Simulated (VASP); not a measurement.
# PtBr2 (C2/m) in VASP: further runs

Runs on PtBr2. Level: PBEsol+U. Tasks: single point.

Program: VASP 6.6.1. These are calculated values, not measurements. Logs are shortened: lines on timing, memory, paths and dates and some standing lists are left out, and cuts for length are marked.

### 1 The structure

It takes space group C2/m (No. 12, monoclinic). Conventional cell: a = 6.951 Å, b = 4.261 Å, c = 4.901 Å, α = 90.00°, β = 90.04°, γ = 90.00°. Around Pt (site symmetry 2/m) lie 6 Br at 2.59 to 2.87 Å. Around Br (site symmetry m) lie 3 Pt at 2.59 to 2.87 Å.

The cell comes from a database or a generator and needn't be the stable form of this composition.

### 2 Single point, PBEsol+U, collinear spin, ferromagnetic start

INCAR reads:

```
SYSTEM = PtBr2
PREC = Accurate ; ENCUT = 520
EDIFF = 1E-6 ; ISMEAR = 0
SIGMA = 0.05 ; LREAL = .FALSE.
LASPH = .TRUE. ; NELM = 60
ALGO = Normal ; ISIF = 2
LWAVE = .FALSE. ; LCHARG = .TRUE.
ISPIN = 2 ; MAGMOM = 0.5 0 0
LORBIT = 11 ; NUPDOWN = 4
LMAXMIX = 4 ; LDAU = .TRUE.
LDAUTYPE = 2 ; LDAUL = 2 -1
LDAUU = 4 0 ; LDAUJ = 0 0
LDAUPRINT = 1 ; GGA = PS
LELF = .TRUE. ; LVHAR = .TRUE.
NBANDS = 23
```

KPOINTS reads:

```
regular mesh
0
G
  5 5 4
  0 0 0
```

POSCAR reads:

```
PtBr2
1.0
    3.4753837400     -2.1304793700      0.0000000000
    3.4753837400      2.1304793700      0.0000000000
   -0.0034215600      0.0000000000      4.9010198600
Pt Br
1 2
Direct
    0.0000000000      0.0000000000      0.0000000000
    0.6879000000      0.6879000000      0.2889000000
    0.3121000000      0.3121000000      0.7111000000
```

Potentials or basis: VASP PAW PBE potentials, release 64 (Pt, Br).

Launch:

```sh
$ cat potpaw_PBE.64/Pt/POTCAR potpaw_PBE.64/Br/POTCAR > POTCAR
$ mpirun -np 1 vasp_std > vasp.out
```

OUTCAR:

```text
SYSTEM = PtBr2
   PREC = Accurate
   ENCUT = 520
   EDIFF = 1E-6
   ISMEAR = 0
   LREAL = .FALSE.
   LASPH = .TRUE.
   NELM = 60
   ISIF = 2
   ISPIN = 2
   LORBIT = 11
   NUPDOWN = 4
   GGA = PS

 ion  position               nearest neighbor table
   1  0.000  0.000  0.000-   2 2.59   3 2.59   2 2.87   2 2.87   3 2.87   3 2.87
   2  0.688  0.688  0.289-   1 2.59   1 2.87   1 2.87
   3  0.312  0.312  0.711-   1 2.59   1 2.87   1 2.87

  LATTYP: Found a base centered monoclinic cell.
 ALAT       =     6.9507674800
 B/A-ratio  =     0.6130198935
 C/A-ratio  =     0.7051050216
 COS(beta)  =    -0.0006981321

  Lattice vectors:

 A1 = (   3.4753837400,  -2.1304793700,   0.0000000000)
 A2 = (   3.4753837400,   2.1304793700,   0.0000000000)
 A3 = (  -0.0034215600,   0.0000000000,   4.9010198600)

Analysis of symmetry for initial positions (statically):
=====================================================================
 Subroutine PRICEL returns:
 Original cell was already a primitive cell.

 Routine SETGRP: Setting up the symmetry group for a
 base centered monoclinic supercell.

 Subroutine GETGRP returns: Found  4 space group operations
 (whereof  4 operations were pure point group operations)
 out of a pool of  4 trial point group operations.

The static configuration has the point symmetry C_2h.

Analysis of symmetry for dynamics (positions and initial velocities):
=====================================================================
 Subroutine PRICEL returns:
 Original cell was already a primitive cell.

 Routine SETGRP: Setting up the symmetry group for a
 base centered monoclinic supercell.

 Subroutine GETGRP returns: Found  4 space group operations
 (whereof  4 operations were pure point group operations)
 out of a pool of  4 trial point group operations.

The dynamic configuration has the point symmetry C_2h.

Analysis of structural, dynamic, and magnetic symmetry:
=====================================================================
 Subroutine PRICEL returns:
 Original cell was already a primitive cell.

 Routine SETGRP: Setting up the symmetry group for a
 base centered monoclinic supercell.

 Subroutine GETGRP returns: Found  4 space group operations
 (whereof  4 operations were pure point group operations)
 out of a pool of  4 trial point group operations.

The overall configuration has the point symmetry C_2h.

 Subroutine INISYM returns: Found  4 space group operations
 (whereof  4 operations are pure point group operations),
 and found     1 'primitive' translations

----------------------------------------------------------------------------------------

                                     Primitive cell

  volume of cell :      72.5766

  direct lattice vectors                    reciprocal lattice vectors
     3.475383740 -2.130479370  0.000000000     0.143869005 -0.234688966  0.000100440
     3.475383740  2.130479370  0.000000000     0.143869005  0.234688966  0.000100440
    -0.003421560  0.000000000  4.901019860     0.000000000  0.000000000  0.204039165

  length of vectors
     4.076424228  4.076424228  4.901021054     0.275276609  0.275276609  0.204039165

  position of ions in fractional coordinates (direct lattice)
     0.000000000  0.000000000  0.000000000
     0.687900000  0.687900000  0.288900000
     0.312100000  0.312100000  0.711100000

  ion indices of the primitive-cell ions
   primitive index   ion index
                 1           1
                 2           2
                 3           3

[... 87 lines left out ...]
   EFERMI_NEDOS =   21; number of points for ismear=-14 and -15
   IALGO  =     38    algorithm
   IMIX   =      4    mixing-type and parameters
     AMIX     =   0.40;   BMIX     =  1.00
     AMIX_MAG =   1.60;   BMIX_MAG =  1.00
  volume/ion in A,a.u.               =      24.19       163.26
  Fermi-wavevector in a.u.,A,eV,Ry     =   1.132087  2.139334 17.437506  1.281621
  Thomas-Fermi vector in A             =   2.268787
   LORBIT       =     11    0 simple, 1 ext, 2 COOP (PROOUT), +10 PAW based schemes
 LDA+U is selected, type is set to LDAUTYPE =  2
   angular momentum for each species LDAUL =     2   -1
   U (eV)           for each species LDAUU =   4.0  0.0
   J (eV)           for each species LDAUJ =   0.0  0.0
   GGA     = PS    functional components
   LHFCALC =     F    Hartree Fock is set to
   AEXX    =    0.0000 exact exchange contribution
   IVDW    =     0    specifies the selected vdW correction
   LEPSILON=     F    determine dielectric tensor
   LRPA    =     F    only Hartree local field effects (RPA)
 spin polarized calculation
 Gauss-broadening in eV      SIGMA  =   0.05
  energy-cutoff  :      520.00
  volume of cell :       72.58
 maximum number of plane-waves:      1969
 NGX is ok and might be reduce to    30
   NGX = 15   NGY = 15   NGZ = 19

 number of electron      23.9999996 magnetization       3.9816482

 Free energy of the ion-electron system (eV)
  ---------------------------------------------------
  ext. energy  EPLUGINS =         0.00000000
  ---------------------------------------------------
  free energy    TOTEN  =        -2.02994525 eV

  energy without entropy =       -2.02471358  energy(sigma->0) =       -2.02732941

atom =   1  type =  1  l = 2

 onsite density matrix

spin component  1

  0.9562  0.0147  0.0000  0.0000  0.0000
  0.0147  0.9594  0.0000  0.0000  0.0000
  0.0000  0.0000  0.9420 -0.0019 -0.0013
  0.0000  0.0000 -0.0019  0.9731 -0.0243
  0.0000  0.0000 -0.0013 -0.0243  0.9591

spin component  2

  0.6005 -0.3404  0.0000  0.0000  0.0000
 -0.3404  0.4796  0.0000  0.0000  0.0000
  0.0000  0.0000  0.8244  0.1038  0.0087
  0.0000  0.0000  0.1038  0.5117  0.2230
  0.0000  0.0000  0.0087  0.2230  0.7119

 occupancies and eigenvectors

  o =  0.1943  v =  0.0000  0.0000  0.0000  0.0000  0.0000 -0.6423 -0.7664  0.0000  0.0000  0.0000      0.0000  0.0000  0.0000  0.0000  0.0000  0.0000  0.0000  0.0000  0.0000  0.0000
  o =  0.3527  v =  0.0000  0.0000  0.0000  0.0000  0.0000  0.0000  0.0000  0.1750 -0.8384  0.5162      0.0000  0.0000  0.0000  0.0000  0.0000  0.0000  0.0000  0.0000  0.0000  0.0000
  o =  0.7843  v =  0.0000  0.0000  0.0000  0.0000  0.0000  0.0000  0.0000 -0.7406  0.2334  0.6301      0.0000  0.0000  0.0000  0.0000  0.0000  0.0000  0.0000  0.0000  0.0000  0.0000
  o =  0.8858  v =  0.0000  0.0000  0.0000  0.0000  0.0000 -0.7664  0.6423  0.0000  0.0000  0.0000      0.0000  0.0000  0.0000  0.0000  0.0000  0.0000  0.0000  0.0000  0.0000  0.0000
  o =  0.9111  v =  0.0000  0.0000  0.0000  0.0000  0.0000  0.0000  0.0000 -0.6488 -0.4926 -0.5801      0.0000  0.0000  0.0000  0.0000  0.0000  0.0000  0.0000  0.0000  0.0000  0.0000
  o =  0.9392  v =  0.0000  0.0000  0.6114  0.4827  0.6270  0.0000  0.0000  0.0000  0.0000  0.0000      0.0000  0.0000  0.0000  0.0000  0.0000  0.0000  0.0000  0.0000  0.0000  0.0000
  o =  0.9430  v = -0.7452  0.6669  0.0000  0.0000  0.0000  0.0000  0.0000  0.0000  0.0000  0.0000      0.0000  0.0000  0.0000  0.0000  0.0000  0.0000  0.0000  0.0000  0.0000  0.0000
  o =  0.9436  v =  0.0000  0.0000 -0.7911  0.3581  0.4958  0.0000  0.0000  0.0000  0.0000  0.0000      0.0000  0.0000  0.0000  0.0000  0.0000  0.0000  0.0000  0.0000  0.0000  0.0000
  o =  0.9726  v =  0.6669  0.7452  0.0000  0.0000  0.0000  0.0000  0.0000  0.0000  0.0000  0.0000      0.0000  0.0000  0.0000  0.0000  0.0000  0.0000  0.0000  0.0000  0.0000  0.0000
  o =  0.9914  v =  0.0000  0.0000  0.0148 -0.7992  0.6008  0.0000  0.0000  0.0000  0.0000  0.0000      0.0000  0.0000  0.0000  0.0000  0.0000  0.0000  0.0000  0.0000  0.0000  0.0000

 number of electron      23.9999996 magnetization       3.9999998

 Free energy of the ion-electron system (eV)
  ---------------------------------------------------
  ext. energy  EPLUGINS =         0.00000000
  ---------------------------------------------------
  free energy    TOTEN  =        -3.19359870 eV

  energy without entropy =       -3.19236954  energy(sigma->0) =       -3.19298412

 E-fermi :   2.0545     XC(G=0): -10.0238

 val. band max:        7.2407987202   @ k =  -0.4000   0.4000   0.5000
 cond. band min:       2.0885219078   @ k =  -0.4000   0.4000   0.2500
 fundamental gap:     -5.1522768125
 Fermi energy:         7.4330960789

 spin component 1

 k-point     1 :       0.0000    0.0000    0.0000
  band No.  band energies     occupation
      1     -12.7357      1.00000
      2     -11.1392      1.00000
      3      -2.8548      1.00000
      4      -2.5625      1.00000
      5      -2.4972      1.00000
      6      -0.6728      1.00000
[... 1241 lines left out ...]
     22      15.9725      0.00000
     23      16.2563      0.00000

 [... further k-points ...]

------------------------ aborting loop because EDIFF is reached ----------------------------------------

  FORCE on cell =-STRESS in cart. coord.  units (eV):
  Direction    XX          YY          ZZ          XY          YZ          ZX
  --------------------------------------------------------------------------------------
  -------------------------------------------------------------------------------------
  Total        4.8240598      2.4651988      3.8335624      0.0000000      0.0000000     -2.2623410
  in kB      106.4943857     54.4209323     84.6284847      0.0000000      0.0000000    -49.9427094
  external PRESSURE =      81.8479342 kB  Pullay stress =       0.0000000 kB

 VOLUME and BASIS-vectors are now :
 -----------------------------------------------------------------------------
  energy-cutoff  :      520.00
  volume of cell :       72.58
      direct lattice vectors                 reciprocal lattice vectors
     3.475383740 -2.130479370  0.000000000     0.143869005 -0.234688966  0.000100440
     3.475383740  2.130479370  0.000000000     0.143869005  0.234688966  0.000100440
    -0.003421560  0.000000000  4.901019860     0.000000000  0.000000000  0.204039165

 POSITION                                       TOTAL-FORCE (eV/Angst)
 -----------------------------------------------------------------------------------
      0.00000      0.00000      0.00000         0.000000      0.000000      0.000000
      4.78044      0.00000      1.41590        -0.493914      0.000000      0.199846
      2.16690      0.00000      3.48512         0.493914      0.000000     -0.199846
 -----------------------------------------------------------------------------------
    total drift:                                0.000000      0.000000      0.000000

  FREE ENERGIE OF THE ION-ELECTRON SYSTEM (eV)
  ---------------------------------------------------
  free  energy   TOTEN  =        -3.1935987034 eV

  energy  without entropy=       -3.1923695418  energy(sigma->0) =       -3.19298412

 total charge

# of ion       s       p       d       tot
------------------------------------------
    1        0.805   0.291   7.874   8.971
    2        1.633   3.060   0.050   4.743
    3        1.633   3.060   0.050   4.743
--------------------------------------------------
tot          4.071   6.412   7.974  18.457

 magnetization (x)

# of ion       s       p       d       tot
------------------------------------------
    1        0.387   0.035   1.655   2.077
    2        0.045   0.612   0.024   0.681
    3        0.045   0.612   0.024   0.681
--------------------------------------------------
tot          0.478   1.258   1.702   3.438
```

It took 75 s on 1 thread of AMD EPYC 9R45 (Zen 5), shared host; peak memory 0.22 GiB.

What came out:

```yaml
Free_energy: -3.1936 eV
Pressure: 8.2 GPa
Largest_force: 0.533 eV/Å
Net_moment: 4.00 μB per cell
Site_moments: Pt +2.08; Br +0.68 μB
Valence_electrons_inside_the_program's_atomic_spheres: Pt 8.97; Br 4.74
```

Forces in eV/Å, atoms in the order of the input:
```
Pt   0.000  0.000  0.000
Br  -0.494  0.000  0.200
Br   0.494  0.000 -0.200
```

Eigenvalues of the final occupation matrices:
```
    site  spin  trace               eigenvalues
site 1 d     1   4.79  0.94 0.94 0.94 0.97 0.99
site 1 d     2   3.13  0.19 0.35 0.78 0.89 0.91
```

Caveat: the moment is held away from its start; the PAW data sets were made with another functional, which shifts forces and pressure a little; the total moment is fixed, so each spin has its own Fermi level. Spin-orbit coupling is left out, which matters for the levels of Pt.

### 3 Single point, PBEsol+U, collinear spin, random start

INCAR reads:

```
SYSTEM = PtBr2
ALGO = Normal ; EDIFF = 1E-6
ENCUT = 520 ; GGA = PS
ISIF = 2 ; ISMEAR = 0
ISPIN = 2 ; LASPH = .True.
LCHARG = .True. ; LDAU = .True.
LDAUJ = 0 0 ; LDAUL = 2 -1
LDAUPRINT = 1 ; LDAUTYPE = 2
LDAUU = 3 0 ; LELF = .True.
LMAXMIX = 4 ; LORBIT = 11
LREAL = .False. ; LVHAR = .True.
LWAVE = .False. ; MAGMOM = -0.25 0 0
NELM = 60 ; PREC = Accurate
SIGMA = 0.05
```

KPOINTS reads:

```
k-points
0
Gamma
  5 5 4
  0 0 0
```

POSCAR is that of step 2.

Potentials or basis: VASP PAW PBE potentials, release 64 (Pt, Br).

Launch:

```sh
$ cat potpaw_PBE.64/Pt/POTCAR potpaw_PBE.64/Br/POTCAR > POTCAR
$ mpirun -np 1 vasp_std > vasp.out
```

Run time: 1.7 min. Hardware: 1 thread of AMD EPYC 9R45 (Zen 5), shared host; peak memory 0.21 GiB.

The run converged. Its results:

| Quantity | Value |
| --- | --- |
| Free energy | -8.0023 eV |
| Pressure | -7.3 GPa |
| Largest force | 1.409 eV/Å |
| Band gap on the k mesh | none (metal or under the smearing width) |
| Net moment | 0.17 μB per cell |
| Site moments | Pt +0.10; Br +0.03 μB |
| Valence electrons inside the program's atomic spheres | Pt 9.06; Br 4.72 |

Forces on the atoms (eV/Å):
```
Pt   0.000  0.000  0.000
Br   0.107  0.000 -1.405
Br  -0.107  0.000  1.405
```

Stress tensor (GPa, compression positive):
```
-11.19   0.00   2.60
  0.00  -6.41   0.00
  2.60   0.00  -4.44
```

Levels at points of the mesh, in eV from the Fermi level:
Spin up:
| k point | band 9 | band 10 | band 11 | band 12 | band 13 | band 14 | band 15 | band 16 |
| --- | --- | --- | --- | --- | --- | --- | --- | --- |
| (0.00, 0.00, 0.00) | -2.02 | -1.84 | -1.35 | -0.84 | -0.04 | 1.70 | 4.09 | 6.37 |
| (0.00, 0.00, 0.50) | -2.80 | -2.62 | -2.09 | 0.34 | 0.71 | 3.99 | 4.53 | 6.56 |
Spin down:
| k point | band 9 | band 10 | band 11 | band 12 | band 13 | band 14 | band 15 | band 16 |
| --- | --- | --- | --- | --- | --- | --- | --- | --- |
| (0.00, 0.00, 0.00) | -1.98 | -1.80 | -1.32 | -0.61 | 0.01 | 1.72 | 4.10 | 6.39 |
| (0.00, 0.00, 0.50) | -2.70 | -2.58 | -2.05 | 0.54 | 0.77 | 4.02 | 4.54 | 6.58 |

Eigenvalues of the final occupation matrices:
| site | spin | trace | eigenvalues |
| --- | --- | --- | --- |
| site 1 d | 1 | 4.24 | 0.62 0.87 0.91 0.92 0.92 |
| site 1 d | 2 | 4.14 | 0.62 0.78 0.91 0.91 0.91 |

Caveat: the PAW data sets were made with another functional, which shifts forces and pressure a little.

### 4 Single point, PBEsol+U, collinear spin, ferromagnetic start

INCAR reads:

```
  ALGO = Normal
  EDIFF = 1E-6
  ENCUT = 520
  GGA = PS
  ISIF = 2
  ISMEAR = 0
  ISPIN = 2
  LASPH = T
  LCHARG = F
  LDAU = T
  LDAUJ = 0 0
  LDAUL = 2 -1
  LDAUPRINT = 1
  LDAUTYPE = 2
  LDAUU = 3 0
  LMAXMIX = 4
  LORBIT = 11
  LREAL = F
  LWAVE = F
  MAGMOM = 0.5 0 0
  NELM = 60
  NUPDOWN = 1
  PREC = Accurate
  SIGMA = 0.05
```

KPOINTS reads:

```
k-points
0
Gamma
  5 5 4
```

POSCAR is that of step 3.

Launch:

```sh
$ cat potpaw_PBE.64/Pt/POTCAR potpaw_PBE.64/Br/POTCAR > POTCAR
$ mpirun -np 1 vasp_std > vasp.out
```

Run time: 34 s. Hardware: 1 thread of AMD EPYC 9R45 (Zen 5), shared host; peak memory 0.21 GiB.

Results (log left out):

```
Free energy                                           : -8.0479 eV
Pressure                                              : -6.2 GPa
Largest force                                         : 1.344 eV/Å
Net moment                                            : 1.00 μB per cell
Site moments                                          : Pt +0.69; Br +0.12 μB
Valence electrons inside the program's atomic spheres : Pt 9.03; Br 4.73
```

Forces in eV/Å, atoms in the order of the input:
```
Pt   0.000  0.000  0.000
Br  -0.115  0.000 -1.339
Br   0.115  0.000  1.339
```

Stress tensor (GPa, compression positive):
```
-9.62  0.00  1.77
 0.00 -5.94  0.00
 1.77  0.00 -3.15
```

Eigenvalues of the final occupation matrices:
```
    site  spin  trace               eigenvalues
site 1 d     1   4.51  0.83 0.92 0.92 0.92 0.92
site 1 d     2   3.83  0.39 0.70 0.91 0.91 0.91
```

Caveat: the PAW data sets were made with another functional, which shifts forces and pressure a little; the total moment is fixed, so each spin has its own Fermi level. Spin-orbit coupling is left out, which matters for the levels of Pt.

### 5 Overview

| spin | U | fixed moment (μB) | pressure (GPa) | moment (μB) | largest force (eV/Å) |
| --- | --- | --- | --- | --- | --- |
| collinear, ferromagnetic start | Pt d U = 4 eV | 4 | 8.2 | 4.00 | 0.53 |
| collinear, random start | Pt d U = 3 eV | - | -7.3 | 0.17 | 1.41 |
| collinear, ferromagnetic start | Pt d U = 3 eV | 1 | -6.2 | 1.00 | 1.34 |

Alike in all rows: task single point; level PBEsol+U; potentials or basis VASP PAW PBE potentials, release 64 (Pt, Br); cell as given; k mesh 5 × 5 × 4; cutoff (eV) 520; smearing gaussian 0.05 eV.

Caveats: the PAW data sets were made with another functional, which shifts forces and pressure a little; the total moment is fixed, so each spin has its own Fermi level (some runs); the moment is held away from its start (some runs).

Total energies depend on the potentials used, so only differences within one code and one set of settings carry meaning.
